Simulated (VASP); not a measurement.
A convergence study with VASP on Pd (fcc): a few settings are varied, all else stays as given below, so the limit is that of these other settings.

```xyz
1
Lattice="0.0000 1.9450 1.9450 1.9450 0.0000 1.9450 1.9450 1.9450 0.0000" Properties=species:S:1:pos:R:3 pbc="T T T"
Pd     0.0000     0.0000     0.0000
```

These are PBE GGA, VASP's PBE PAW potentials (set 64) (plane waves; VASP) values and carry that method's errors. The last row used: 550 eV cut-off, 24×24×24 Γ-centred mesh, second-order Methfessel-Paxton smearing of 0.40 eV, potentials Pd.

```tsv
setting	E (eV/atom)	pressure (GPa)	irreducible k-points
ISMEAR = -1, SIGMA = 0.01, 9×9×9 mesh	-5.2105	6.64	35
ISMEAR = -1, SIGMA = 0.1, 9×9×9 mesh	-5.2125	7.29	35
ISMEAR = 0, SIGMA = 0.01, 9×9×9 mesh	-5.2105	6.64	35
ISMEAR = 0, SIGMA = 0.1, 9×9×9 mesh	-5.2099	6.76	35
ISMEAR = 1, SIGMA = 0.01, 9×9×9 mesh	(withheld)	6.64	35
ISMEAR = 1, SIGMA = 0.2, 9×9×9 mesh	-5.2084	6.71	35
ISMEAR = 2, SIGMA = 0.05, 9×9×9 mesh	-5.2106	6.64	35
ISMEAR = 2, SIGMA = 0.2, 9×9×9 mesh	-5.2092	(withheld)	35
ISMEAR = -1, SIGMA = 0.01, 18×18×18 mesh	-5.2070	7.05	195
ISMEAR = -1, SIGMA = 0.2, 18×18×18 mesh	-5.2262	8.27	195
ISMEAR = 0, SIGMA = 0.01, 18×18×18 mesh	-5.2070	7.06	195
ISMEAR = 0, SIGMA = 0.2, 18×18×18 mesh	-5.2092	7.35	195
ISMEAR = 1, SIGMA = 0.01, 18×18×18 mesh	-5.2070	7.06	195
ISMEAR = 1, SIGMA = 0.4, 18×18×18 mesh	-5.2092	7.24	195
ISMEAR = 2, SIGMA = 0.05, 18×18×18 mesh	-5.2070	7.05	195
ISMEAR = 2, SIGMA = 0.4, 18×18×18 mesh	-5.2083	7.14	195
ISMEAR = -1, SIGMA = 0.05, 24×24×24 mesh	-5.2055	7.25	413
ISMEAR = -1, SIGMA = 0.2, 24×24×24 mesh	-5.2251	8.29	413
ISMEAR = 0, SIGMA = 0.05, 24×24×24 mesh	-5.2048	7.13	413
ISMEAR = 0, SIGMA = 0.2, 24×24×24 mesh	-5.2066	7.42	413
ISMEAR = 1, SIGMA = 0.05, 24×24×24 mesh	-5.2047	7.11	413
ISMEAR = 1, SIGMA = 0.4, 24×24×24 mesh	-5.2065	7.32	413
ISMEAR = 2, SIGMA = 0.1, 24×24×24 mesh	-5.2049	7.10	413
ISMEAR = 2, SIGMA = 0.4, 24×24×24 mesh	-5.2053	7.24	413
```

Question: Complete the blanks.

Answer: 
- ISMEAR = 2, SIGMA = 0.2, 9×9×9 mesh, pressure (GPa): 6.62
- ISMEAR = 1, SIGMA = 0.01, 9×9×9 mesh, E (eV/atom): -5.2104

Left out are rungs that failed or repeat a setting and relaxations that didn't move; long series are thinned to 24 rows.

The compound is Pd in the fcc structure. The cell was not relaxed at this level.
